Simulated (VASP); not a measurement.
```
Ba
1.0
   -1.86439     1.86439     1.86439
    1.86439    -1.86439     1.86439
    1.86439     1.86439    -1.86439
Ba
1
Direct
  0.00000   0.00000   0.00000
```

All values below come from PBE GGA, VASP's PBE PAW potentials (set 64) (plane waves; VASP). Run with 500 eV cut-off, 14×14×14 Γ-centred mesh, first-order Methfessel-Paxton smearing of 0.10 eV, potentials Ba_sv.

Q: The ions, cell shape and volume at an external pressure of 30.0 GPa are relaxed. Which structure does the run end with?

A: 
```
Ba
1.0
   -1.87030     1.87030     1.87030
    1.87030    -1.87030     1.87030
    1.87030     1.87030    -1.87030
Ba
1
Cartesian
  0.00000   0.00000   0.00000
```
Space group Im-3m (229), at a tolerance of 0.03 Å.

Q: How do energy and volume change from the first to the last step?

A: The energy (σ→0) changes by -46.9 meV/atom and the volume by +1.0 %, in 3 ionic steps.

The crystal is elemental Ba held in the bcc structure, which is its phase at ambient pressure but not the stable one at 30 GPa. This run relaxes it under an external pressure of 30 GPa. Symmetry was kept, so distortions that lower it aren't found.
